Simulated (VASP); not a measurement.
Energy against volume of ZrN (rock salt). Calculation: SCAN meta-GGA, VASP's PBE PAW potentials (set 64) (plane waves; VASP). Numerical set-up: 520 eV cut-off, 14×14×14 Γ-centred mesh, first-order Methfessel-Paxton smearing of 0.10 eV, potentials Zr_sv N.

| V (Å³/atom) | E (eV/atom) |
|---|---|
| 11.665 | -21.97745 |
| 12.026 | -21.98712 |
| 12.387 | -21.97893 |
| 12.748 | -21.95555 |

Q: Fit these four points and predict the energy of the run at 11.305 Å³/atom.

A: A cubic in V^(−2/3), the third-order Birch-Murnaghan form, passes through the four points with V0 = 12.03 Å³/atom and B0 = 263 GPa, and gives -21.9468 eV/atom there. The run gave -21.9468 eV/atom, +0.0 meV/atom from the fit; all five points give B0 = 263 GPa.

The compound is ZrN in the rock salt structure. It was relaxed first.
